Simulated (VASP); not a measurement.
VASP runs on Te4Pt3 (space group R-3m) share one base input (PBEsol GGA, plane waves, VASP's PBE PAW potentials (set 64)) and change the settings named in each case.

INCAR:
```
# general
SYSTEM   =  Te4Pt3
PREC     =  Accurate
ENCUT    =  300
LREAL    =  .FALSE.
LASPH    =  .TRUE.   # aspherical one-centre terms

# electronic loop
EDIFF    =  1E-6   # SCF stop (eV)
NELM     =  100   # most electronic steps
ALGO     =  Normal   # blocked Davidson
LMAXMIX  =  6   # l cut-off of mixed one-centre charges

# smearing
ISMEAR   =  0   # Gaussian
SIGMA    =  0.1

# functional
GGA      =  PS

# ions
ISIF     =  2   # forces and stress, cell fixed

# output
LWAVE    =  .FALSE.
LCHARG   =  .FALSE.
```

File POSCAR:
```
Te4Pt3
1
    1.9940000000     1.1512360000    11.7966670000
   -1.9940000000     1.1512360000    11.7966670000
    0.0000000000    -2.3024730000    11.7966670000
Te Pt
4 3
Direct
  0.4430000000   0.4430000000   0.4430000000
  0.5570000000   0.5570000000   0.5570000000
  0.2950000000   0.2950000000   0.2950000000
  0.7050000000   0.7050000000   0.7050000000
  0.0000000000   0.0000000000   0.0000000000
  0.1460000000   0.1460000000   0.1460000000
  0.8540000000   0.8540000000   0.8540000000
```

File KPOINTS:
```
K-points
0
Gamma
  4 4 4
0 0 0
```

POTCAR, in this order: Te Pt (PBE.64 set). Program: vasp_std.

```csv
change,E(σ→0) (eV/atom),pressure (GPa),largest force (eV/Å),−TS (eV)
base run,-5.3727,-1.44,0.520,-0.0180
"GGA removed, POTCAR Te Pt (LDA.64 set)",-5.7659,-3.45,0.635,-0.0179
"GGA_COMPAT = .FALSE., LNONCOLLINEAR = .TRUE., LSORBIT = .TRUE., MAGMOM = 0.0 0.0 0.0 0.0 0.0 0.0 0.0 0.0 0.0 0.0 0.0 0.0 0.0 0.0 0.0 0.0 0.0 0.0 0.0 0.0 0.0, program vasp_ncl",-5.5735,?,?,?
KPOINTS 1×1×1 Γ-centred mesh,-2.3999,28.05,2.653,-0.0011
```

**Question.** Some entries are withheld; supply them.

**Answer.** 
- GGA_COMPAT = .FALSE., LNONCOLLINEAR = .TRUE., LSORBIT = .TRUE., MAGMOM = 0.0 0.0 0.0 0.0 0.0 0.0 0.0 0.0 0.0 0.0 0.0 0.0 0.0 0.0 0.0 0.0 0.0 0.0 0.0 0.0 0.0, program vasp_ncl, pressure (GPa): -1.32
- GGA_COMPAT = .FALSE., LNONCOLLINEAR = .TRUE., LSORBIT = .TRUE., MAGMOM = 0.0 0.0 0.0 0.0 0.0 0.0 0.0 0.0 0.0 0.0 0.0 0.0 0.0 0.0 0.0 0.0 0.0 0.0 0.0 0.0 0.0, program vasp_ncl, largest force (eV/Å): 0.525
- GGA_COMPAT = .FALSE., LNONCOLLINEAR = .TRUE., LSORBIT = .TRUE., MAGMOM = 0.0 0.0 0.0 0.0 0.0 0.0 0.0 0.0 0.0 0.0 0.0 0.0 0.0 0.0 0.0 0.0 0.0 0.0 0.0 0.0 0.0, program vasp_ncl, −TS (eV): -0.0171

Energies of different potentials or functionals have different zeros.  Unless said otherwise, spin-orbit coupling is left out, though it shifts the bands of the heavy elements here. At 300 eV the pressure can carry a Pulay error.

Left out are runs that ran out of time, are held back, or changed the cell or the kind of run, fixed moments of cells without a moment, rows past the twelfth, gaps on odd meshes, pressures of charged cells and columns that move by less than the noise.

The structure comes from a measured Te4Pt3 entry of the Crystallography Open Database, whose conditions weren't checked. The cell was not relaxed at this level, forces remain on its atoms.
